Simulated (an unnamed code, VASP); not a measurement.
## AlSi15C15N in two plane-wave programs

Wanted: the spread between two codes on one cell, functional and k mesh. The cell is taken from a series of runs on this material, whose earlier steps may have relaxed or scaled it; both programs get it as it stands.

Method: plane waves, with VASP 6.6.1 beside it; G0W0 gap at PBE, in the unnamed code.

## (1) Starting point

The cell holds 32 atoms: 1 Al, 15 Si, 15 C and 1 N. Its edges and angles: a = 7.548 Å, b = 7.548 Å, c = 7.548 Å, α = 109.5°, β = 109.5°, γ = 109.5°. It derives from SiC. Nearest the centre at fractional (0.000, 0.000, 0.125): Al1 at 0.95 Å, N32 at 1.04 Å, Si10 at 2.39 Å, Si7 at 2.39 Å, Si6 at 2.39 Å, C20 at 2.44 Å, C17 at 2.44 Å, C28 at 2.44 Å.

## (2) the unnamed code: G0W0 gap, PBE

The unnamed code runs on its default PAW (the set named soft_2) files.

Quasiparticle shifts depend on high empty states and on the cores, so they are the hardest test of two PAW sets.

Input file input.yaml:

```yaml
crystal:
  lattice:
    - [-4.358, 4.358, -4.358]
    - [4.358, 4.358, 4.358]
    - [4.358, -4.358, -4.358]
  atoms:
    - { symbol: Al, position: [0.0, 0.0, -0.0013707133] }
    - { symbol: Si, position: [0.248065919, 0.5001172602, 0.2478977445] }
    - { symbol: Si, position: [0.5003799146, 0.0, 0.4999968993] }
    - { symbol: Si, position: [0.7479486588, 0.4998827398, 0.7477804843] }
    - { symbol: Si, position: [0.751934081, 0.2520513412, -0.0001681746] }
    - { symbol: Si, position: [0.0, 0.7492297581, 0.2521040261] }
    - { symbol: Si, position: [0.2507702419, 0.2507702419, 0.502874268] }
    - { symbol: Si, position: [0.4998827398, 0.7479486588, 0.7477804843] }
    - { symbol: Si, position: [0.4996200854, 0.4996200854, -0.0003830153] }
    - { symbol: Si, position: [0.7492297581, 0.0, 0.2521040261] }
    - { symbol: Si, position: [0.0, 0.5003799146, 0.4999968993] }
    - { symbol: Si, position: [0.2521194443, 0.0, 0.7522712796] }
    - { symbol: Si, position: [0.2520513412, 0.751934081, -0.0001681746] }
    - { symbol: Si, position: [0.5001172602, 0.248065919, 0.2478977445] }
    - { symbol: Si, position: [0.7478805557, 0.7478805557, 0.5001518352] }
    - { symbol: Si, position: [0.0, 0.2521194443, 0.7522712796] }
    - { symbol: C, position: [0.0, 0.2604931662, 0.0012376152] }
    - { symbol: C, position: [0.2498567672, 0.7536759902, 0.250775614] }
    - { symbol: C, position: [0.496180777, 0.2463240098, 0.4970996237] }
    - { symbol: C, position: [0.7395068338, 0.7395068338, 0.740744449] }
    - { symbol: C, position: [0.7501432328, 0.503819223, 0.0009188467] }
    - { symbol: "N", position: [0.0, 0.0, 0.2628417288] }
    - { symbol: C, position: [0.2463240098, 0.496180777, 0.4970996237] }
    - { symbol: C, position: [0.5010968568, 0.0, 0.7490367956] }
    - { symbol: C, position: [0.503819223, 0.7501432328, 0.0009188467] }
    - { symbol: C, position: [0.7536759902, 0.2498567672, 0.250775614] }
    - { symbol: C, position: [0.0, 0.7511026627, 0.5001342209] }
    - { symbol: C, position: [0.2488973373, 0.2488973373, 0.7490315582] }
    - { symbol: C, position: [0.2604931662, 0.0, 0.0012376152] }
    - { symbol: C, position: [0.4989031432, 0.4989031432, 0.2479399388] }
    - { symbol: C, position: [0.7511026627, 0.0, 0.5001342209] }
    - { symbol: C, position: [0.0, 0.5010968568, 0.7490367956] }
kpoints:
  mp_grid: { grid: [2, 2, 2] }
hamiltonian:
  xc: pbe
scf:
  occupations: { method: fixed }
gw:
  n_empty_bands: 641
  ecut_chi: 130.0
  qp_bands: [v5, c5]
  screening: { model: contour_deformation }
```

Started as:

```
> dft run input.yaml --threads 3 --pin off --max-ram 92160MiB --backend cuda --devices 1 --max-vram 13GiB --events-out ev --progress --plain --runs-dir out
```

Numbers of over 12 decimals in the logs are rounded to 6 here.

The program printed:

```text
GPUs: using 1 of 1 available (devices: 1).
Engine: dft, x86_64-unknown-linux-gnu
Pseudopotentials: kind: paw
Pseudopotential: Al, paw, valence charge 3, recommended cutoff 420 eV (normal), Al.paw
Pseudopotential: Si, paw, valence charge 4, recommended cutoff 420 eV (normal), Si.paw
Pseudopotential: C, paw, valence charge 4, recommended cutoff 420 eV (normal), C.paw
Pseudopotential: N, paw, valence charge 5, recommended cutoff 420 eV (normal), N.paw
Functional definition: PBE
  parameter kappa = 0.804
  parameter beta = 0.066725
  exchange = pbe_x(kappa = kappa, mu = beta*pi^2/3)
  correlation = pbe_c(beta = beta)
concurrent solve slots: 2 of 3 are kept, ahead of what memory takes: no pass of the eigensolver takes more rounds on 2
device memory: the entry about to start is reckoned to put 3.6 GiB on a device that reports 65.1 GiB free (of which the cap on the GPU budget leaves the run 13.0 GiB)
GPU FFT provider: cuFFT
GPU libraries: cuBLAS 13.8.2, cuFFT 12.4.0, cuSOLVER 12.3.4
Crystal: 32 atoms, lattice volume = 331.071 Å³
Basis set: ecut = 420 eV, 6531 PW (Γ)
Bands: 96, of which v1, the nominal top of the filled ones, is band 64 counted from 1 (63 counted from 0)
Symmetry: 6 space group operations
Space group: R3m (ITA 160), of the structure as read, at distance tolerance 6.9e-5 Å
k-points: 4 of 8
Non-local potential: Al, projectors of the file, l = 0: 2, l = 1: 2, l = 2: 1
Non-local potential: Si, projectors of the file, l = 0: 2, l = 1: 2, l = 2: 2
Non-local potential: C, projectors of the file, l = 0: 2, l = 1: 2, l = 2: 1
Non-local potential: N, projectors of the file, l = 0: 2, l = 1: 2, l = 2: 1
PAW form: soft (Blöchl's): semilocal exchange-correlation on the pseudo side does not see the compensation charge
PAW one-centre angular grid: Al, 110 points (default); XC on 64 Gauss nodes
PAW one-centre angular grid: Si, 110 points (default); XC on 64 Gauss nodes
PAW one-centre angular grid: C, 110 points (default); XC on 64 Gauss nodes
PAW one-centre angular grid: N, 110 points (default); XC on 64 Gauss nodes
Initial density: superposition of atomic densities (neutral atoms: chi_scale 0, normalization atom), corrected by the library's trained network
Initial wavefunctions: pseudopotential atomic-orbital guess
GPU buffer pool allocated for 157464 grid points (all kernels)
GPU transforms: local potential and band sums: pruned to the plane-wave sphere, on 54×54×54
Functional: x = pbe(κ = 0.804, μ = 0.219515), c = pbe(β = 0.066725)
SCF iter   1: F=—  HF=-14230.504242 eV  |F-HF|=—  |Δ(HF+E_count)|=         —  Δρ=2.26e-3  dr2=1.80e-2  ethr=1.77e-3  ⟨swp⟩=4.8  Hψ=1458  notcnv=0  defer=118
preconditioner: auto → Resta (q_TF=auto, 2.329 Å⁻¹)  ε∞=4.7  [insulator: Δε(μ)=1.156 eV  Ē_g=12.012 eV  n_scr=78 (ndim 8)  ℏωp=23.1 eV  f_vac=0.000  ε∞_Penn≈4.7]
SCF iter   2: F=—  HF=-14230.502509 eV  |F-HF|=—  |Δ(HF+E_count)|=   1.73e-3  Δρ=9.25e-4  dr2=2.74e-3  ethr=1.41e-5  ⟨swp⟩=2.0  Hψ=594  notcnv=0  defer=118
SCF iter   3: F=—  HF=-14230.502844 eV  |F-HF|=—  |Δ(HF+E_count)|=   3.35e-4  Δρ=3.10e-4  dr2=2.60e-4  ethr=2.14e-6  ⟨swp⟩=2.0  Hψ=479  notcnv=0  defer=118
SCF iter   4: F=—  HF=-14230.502910 eV  |F-HF|=—  |Δ(HF+E_count)|=   6.56e-5  Δρ=1.01e-4  dr2=3.84e-5  ethr=2.03e-7  ⟨swp⟩=2.0  Hψ=529  notcnv=0  defer=107
SCF iter   5: F=—  HF=-14230.502914 eV  |F-HF|=—  |Δ(HF+E_count)|=   4.07e-6  Δρ=2.79e-5  dr2=2.13e-6  ethr=3.00e-8  ⟨swp⟩=2.0  Hψ=529  notcnv=0  defer=105
SCF iter   6: F=—  HF=-14230.502915 eV  |F-HF|=—  |Δ(HF+E_count)|=   1.39e-6  Δρ=8.89e-6  dr2=2.66e-7  ethr=1.67e-9  ⟨swp⟩=2.0  Hψ=535  notcnv=0  defer=105
SCF iter   7: F=-14230.502915 eV  HF=-14230.502915 eV  |F-HF|=2.75e-9  |Δ(HF+E_count)|=   7.23e-8  Δρ=2.07e-6  dr2=1.39e-8  ethr=7.81e-11  ⟨swp⟩=16.5  Hψ=2175  notcnv=0
SCF 1 converged in 7 iterations: F = -14230.502915 eV  dr2 = 1.39e-8
  greatest PAW one-centre occupation: 0.786 electrons in one spin orbital (limit 2), on the N atom at site 21 (counted from 0), in its partial waves of l = 0
concurrent solve slots: 2 of 3 are kept, ahead of what memory takes: no pass of the eigensolver takes more rounds on 2
device memory: the entry about to start is reckoned to put 4.2 GiB (of the 4.3 GiB reckoned in all, the device holds 0.1 GiB already) on a device that reports 65.5 GiB free (of which the cap on the GPU budget leaves the run 12.9 GiB)
NSCF: frozen V_eff on 4 k-points
the band table was solved once the SCF had ended and its energy, with any forces and stress, was formed, with the checks that follow a solve (1565 applications of the Hamiltonian). They found nothing against the state; the energy, forces and stress were not computed again (output.eigenvalues in the input reference)
concurrent solve slots: 2 of 3 are kept, ahead of what memory takes: no pass of the eigensolver takes more rounds on 2
device memory: the entry about to start is reckoned to put 4.8 GiB on a device that reports 66.8 GiB free (of which the cap on the GPU budget leaves the run 13.0 GiB)
NSCF: frozen V_eff on 4 k-points
G₀W₀ screening: q 1/4
[... further progress lines ...]
device memory: the entry about to start is reckoned to put 1.4 GiB on a device that reports 65.9 GiB free (of which the cap on the GPU budget leaves the run 13.0 GiB)
NSCF: frozen V_eff on 1 k-points
SCF converged after 7 iterations
Free energy (F): -14230.502915 eV
Harris-Foulkes:  -14230.502915 eV  (|F-HF|=2.75e-9)
Internal energy: -14230.502915 eV  (E = F + TS)
E sigma→0 (E₀):  -14230.502915 eV
Fermi energy:    9.444033 eV
--- Per-component energies (eV) ---
  E_band       = 444.597717
  E_kinetic    = 2196.568228
  E_local      = -1806.984212  (includes V_loc(G=0)·N_el)
  E_nonlocal   = 833.181289
  E_hartree    = 566.034313
  E_xc         = -1684.492094
  E_vxc        = -1748.669882  (∫ρ·V_xc dr)
  E_paw        = -9776.581298  (= ΣΔE_a)
  E_vpaw       = -161.567300  (= ΣTr[D̂ρ^β])
  E_aug_tail   = 0.000269  (compensation charges beyond the density's cutoff)
  E_ewald      = -4558.229410
  E_smearing   = -0.000000  (= −TS)
  E_closure    = 0.000000  (closes the sum)
  Σ components = -14230.502915   (vs F -14230.502915, Δ=0.00e0)
--- Band table (eV) ---
  k-point 0: bands = [... 60 lower, 8.6930, 9.3430, 9.4360, 9.4360, 10.6268, 10.8533, 10.8533, 13.7839, ... 28 higher]
  k-point 1: bands = [... 60 lower, 8.1183, 8.4621, 9.0544, 9.4440, 12.3489, 12.6636, 12.9638, 13.0548, ... 28 higher]
  k-point 2: bands = [... 60 lower, 8.1758, 8.6495, 9.1598, 9.2681, 12.4749, 12.5432, 12.9722, 12.9904, ... 28 higher]
  k-point 3: bands = [... 60 lower, 8.3493, 8.3794, 8.8506, 8.8506, 13.2625, 13.3846, 13.3846, 13.6692, ... 28 higher]
--- G₀W₀: contour deformation, 6 samples at zero and on the imaginary axis and 2 off it, 8 q-points, 641 empty bands' worth ---
  eigenvalues of the whole cell's RPA ε∞ on this k-mesh (on a slab, of 1 + 4πα/V) = 6.6249, 6.6391, 6.6391; static W/v taken at q = 0 is 0.150730
    ik  band        ε_KS         Σx   Σc(E_QP)       V_xc       Z   E_QP_lin       E_QP  E_QP is
     0    60      8.6930   -18.3751     2.5316   -15.3898  0.7835     8.2374     8.2392  root
     0    61      8.6930   -18.3751     2.5316   -15.3898  0.7835     8.2374     8.2392  root
     0    62      9.3430   -18.4607     2.3292   -15.7699  0.7883     8.9804     8.9814  root
     0    63      9.4360   -18.3793     2.3469   -15.6629  0.7873     9.0654     9.0665  root
     0    64      9.4360   -18.3793     2.3469   -15.6629  0.7873     9.0654     9.0665  root
     0    65     10.6268    -7.2205    -3.8145   -11.4057  0.8166    10.9983    10.9974  root
     0    66     10.8533    -7.0658    -3.8678   -11.3018  0.8167    11.2224    11.2215  root
     0    67     10.8533    -7.0658    -3.8678   -11.3018  0.8167    11.2224    11.2215  root
     0    68     13.7839    -7.3917    -4.3390   -12.3063  0.8190    14.3620    14.3595  root
     0    69     13.7839    -7.3917    -4.3390   -12.3063  0.8190    14.3620    14.3595  root
     1    60      7.9568   -18.3559     2.6634   -15.1900  0.7804     7.4518     7.4542  root
     1    61      8.1183   -18.3538     2.6367   -15.2262  0.7816     7.6250     7.6273  root
     1    62      8.4621   -18.0937     2.6012   -15.0011  0.7810     7.9685     7.9707  root
     1    63      9.0544   -18.6146     2.4009   -15.8338  0.7871     8.6734     8.6745  root
     1    64      9.4440   -18.4575     2.3533   -15.7335  0.7869     9.0723     9.0733  root
     1    65     12.3489    -7.3372    -4.1723   -12.0047  0.8125    12.8458    12.8440  root
     1    66     12.6636    -7.1957    -4.1771   -11.8571  0.8120    13.1497    13.1480  root
     1    67     12.9638    -7.5552    -4.2268   -12.3104  0.8071    13.4945    13.4923  root
     1    68     13.0548    -7.4732    -4.2262   -12.2198  0.8075    13.5773    13.5752  root
     1    69     13.0827    -7.3834    -4.2519   -12.1520  0.8074    13.6015    13.5994  root
     2    60      8.0070   -18.5200     2.6548   -15.3783  0.7813     7.5177     7.5200  root
     2    61      8.1758   -18.2943     2.6601   -15.1354  0.7798     7.6745     7.6770  root
     2    62      8.6495   -18.0916     2.5810   -15.0262  0.7818     8.1630     8.1652  root
     2    63      9.1598   -18.6324     2.4275   -15.8241  0.7862     8.7777     8.7789  root
[...]
3    62      8.3794   -18.6292     2.5669   -15.6060  0.7843     7.9212     7.9230  root
     3    63      8.8506   -18.3524     2.5550   -15.3433  0.7828     8.3947     8.3965  root
     3    64      8.8506   -18.3524     2.5550   -15.3433  0.7828     8.3947     8.3965  root
     3    65     13.2625    -8.0634    -4.3801   -13.0242  0.8069    13.8460    13.8432  root
     3    66     13.3846    -7.4589    -4.4280   -12.4238  0.8099    13.9239    13.9215  root
     3    67     13.3846    -7.4589    -4.4280   -12.4238  0.8099    13.9239    13.9215  root
     3    68     13.6692    -7.3578    -4.4607   -12.3510  0.8087    14.2042    14.2017  root
     3    69     13.6852    -7.2962    -4.4711   -12.2928  0.8088    14.2131    14.2107  root
```

It took 13 s on 1 × NVIDIA H100 80GB HBM3 (shared by up to 6 runs) with 3 threads of AMD EPYC 7R13 (Zen 3), shared host; peak memory 2 GiB.

## (3) VASP: G0W0 gap, PBE

The same cell, functional and mesh now go to VASP, with its own data sets and cutoff.

Lines of VASP's logs that name or quote its potential files are left out.

Input file INCAR:

```
SYSTEM = AlSi15C15N
PREC = Accurate
ENCUT = 450
ISMEAR = 0
SIGMA = 0.01
LREAL = Auto
GGA = PE
NBANDS = 705
ALGO = EVGW0
NELMGW = 1
ENCUTGW = 130
NOMEGA = 64
PRECFOCK = Fast
NBANDSGW = 72
LWAVE = .FALSE.
LCHARG = .FALSE.
```

Input file POSCAR:

```
AlSi15C15N
1.0
   -4.3580000000      4.3580000000     -4.3580000000
    4.3580000000      4.3580000000      4.3580000000
    4.3580000000     -4.3580000000     -4.3580000000
Al Si C N
1 15 15 1
Direct
    0.0000000000      0.0000000000      0.9986292867
    0.2480659190      0.5001172602      0.2478977445
    0.5003799146      0.0000000000      0.4999968993
    0.7479486588      0.4998827398      0.7477804843
    0.7519340810      0.2520513412      0.9998318254
    0.0000000000      0.7492297581      0.2521040261
    0.2507702419      0.2507702419      0.5028742680
    0.4998827398      0.7479486588      0.7477804843
    0.4996200854      0.4996200854      0.9996169847
    0.7492297581      0.0000000000      0.2521040261
    0.0000000000      0.5003799146      0.4999968993
    0.2521194443      0.0000000000      0.7522712796
    0.2520513412      0.7519340810      0.9998318254
    0.5001172602      0.2480659190      0.2478977445
    0.7478805557      0.7478805557      0.5001518352
    0.0000000000      0.2521194443      0.7522712796
    0.0000000000      0.2604931662      0.0012376152
    0.2498567672      0.7536759902      0.2507756140
    0.4961807770      0.2463240098      0.4970996237
    0.7395068338      0.7395068338      0.7407444490
    0.7501432328      0.5038192230      0.0009188467
    0.2463240098      0.4961807770      0.4970996237
    0.5010968568      0.0000000000      0.7490367956
    0.5038192230      0.7501432328      0.0009188467
    0.7536759902      0.2498567672      0.2507756140
    0.0000000000      0.7511026627      0.5001342209
    0.2488973373      0.2488973373      0.7490315582
    0.2604931662      0.0000000000      0.0012376152
    0.4989031432      0.4989031432      0.2479399388
    0.7511026627      0.0000000000      0.5001342209
    0.0000000000      0.5010968568      0.7490367956
    0.0000000000      0.0000000000      0.2628417288
```

Input file KPOINTS:

```
Automatic mesh
0
Gamma
2 2 2
0 0 0
```

Potentials, in the order of the species: Al_GW, Si_GW, C_GW and N_GW (PBE family, release 64).

Started as:

```
> export OMP_NUM_THREADS=4
> mpirun -np 1 vasp_std
```

The program printed:

```text
[banner, memory and clock lines left out]
running    1 mpi-ranks, on    1 nodes
[...]
Offloading initialized ...    1 GPUs detected
[...]
|                                                                             |
|           W    W    AA    RRRRR   N    N  II  N    N   GGGG   !!!           |
|           W    W   A  A   R    R  NN   N  II  NN   N  G    G  !!!           |
|           W    W  A    A  R    R  N N  N  II  N N  N  G       !!!           |
|           W WW W  AAAAAA  RRRRR   N  N N  II  N  N N  G  GGG   !            |
|           WW  WW  A    A  R   R   N   NN  II  N   NN  G    G                |
|           W    W  A    A  R    R  N    N  II  N    N   GGGG   !!!           |
|                                                                             |
|     The default for ENCUTGWSOFT is different in this version of VASP.       |
|     please manually set ENCUTGWSOFT =130 in the INCAR file.                 |
|                                                                             |

[...]

 allocating  64 responsefunctions rank=  1144
 shmem allocating  64 responsefunctions rank=  1144
 response function shared by NCSHMEM nodes    1
 Doing            64  frequencies on each core in blocks of            64
NQ=   1    0.0000    0.0000    0.0000,
|.........|.........|.........|.........|.........|.........|.........|.........
 performed       1062000 updates of chi_q(r,r)
 total number of BLAS operations       9568.30 Gflops
NQ=   2    0.5000    0.0000    0.0000,
|.........|.........|.........|.........|.........|.........|.........|.........
 performed       2327000 updates of chi_q(r,r)
 total number of BLAS operations      21997.21 Gflops
NQ=   3    0.0000    0.0000    0.5000,
|.........|.........|.........|.........|.........|.........|.........|.........
 performed       3795000 updates of chi_q(r,r)
 total number of BLAS operations      36420.24 Gflops
NQ=   4    0.5000    0.5000    0.5000,
|.........|.........|.........|.........|.........|.........|.........|.........
 performed       4857000 updates of chi_q(r,r)
 total number of BLAS operations      47544.12 Gflops
 resolving degeneracies of screened two electron integrals

 calculate QP shifts <psi_nk| G(iteration)W_0 |psi_nk>: iteration 1
 entering main loop
[key lines of the parts left out:]
E-fermi :   8.3044
```

Hardware: 1 × NVIDIA H100 80GB HBM3 (shared with other runs) with 1 MPI rank × 4 threads of AMD EPYC 7R13 (Zen 3), shared host.

Parts of OUTCAR (step 3):

```text
 QP shifts <psi_nk| G(iteration)W_0 |psi_nk>: iteration 1
 for sc-GW calculations column KS-energies equals QP-energies in previous step
 and V_xc(KS)=  KS-energies - (<T + V_ion + V_H > + <T+V_H+V_ion>^1  + <V_x>^1)
 k-point   1 :       0.0000    0.0000    0.0000
  band No.  KS-energies  QP-energies   sigma(KS)   V_xc(KS)     V^pw_x(r,r')   Z            occupation Imag(sigma)
    ...
     61       6.9632       6.5090     -14.8387     -14.2574     -17.2400       0.7814       2.0000       0.0414
     62       7.6136       7.2555     -15.2864     -14.8315     -17.5209       0.7874       2.0000       0.0371
     63       7.7069       7.3434     -15.1964     -14.7336     -17.4457       0.7855       2.0000       0.0379
     64       7.7069       7.3434     -15.1964     -14.7336     -17.4457       0.7855       2.0000       0.0379
     65       8.8936       9.2660     -10.0499     -10.5087      -6.3187       0.8116       0.0000      -0.0564
     66       9.1201       9.4914     -10.0040     -10.4614      -6.2199       0.8118       0.0000      -0.0570
     67       9.1201       9.4914     -10.0040     -10.4614      -6.2199       0.8118       0.0000      -0.0570
     68      12.0478      12.6152     -10.1018     -10.7987      -5.8887       0.8142       0.0000      -0.0616
    ...

[... 3 further parts left out ...]
[key lines of the parts left out:]
E-fermi :   8.3044
```

## (4) Comparison

Known differences besides the PAW data sets themselves: fixed occupations in the unnamed code, narrow Gaussian smearing in VASP; the cutoff is 420 eV in the unnamed code and 450 eV in VASP (PREC = Accurate, projectors in real space); VASP leaves aspherical gradient terms in its spheres out (LASPH is not set), the unnamed code keeps them; the unnamed code integrates over frequency by contour deformation, VASP on a grid of NOMEGA points. Total energies have different zeros and are not compared.

The two programs side by side:

```csv
quantity,unnamed code,VASP,difference
G0W0 gap on the mesh (eV),1.92,1.92,+0.01
PBE gap under it (eV),1.18,1.18,0.00
```

## (5) Summary of results

| Item | Value |
| --- | --- |
| difference in G0W0 gap on the mesh (G0W0 gap, PBE) | 0.0078 eV |

The difference in G0W0 gap on the mesh is 0.0078 eV (G0W0 gap, PBE), within the 0.15 eV picked in this series as the mark of a large difference. Differences of this kind measure data sets and numerical settings, not the functional's error against experiment.

[Lines on the potential files, build, host, timing and source positions are cut from VASP's logs without a mark.]

[Logs are printed without paths, hosts, clocks, repeated set-up lines and the standing remarks that a program may print on its own settings, such as how far it seeks lower states.]

[Hosts, paths, dates, database ids (printed as entryN), source tags and the programs' standing remarks are cut or masked in the printed files.]
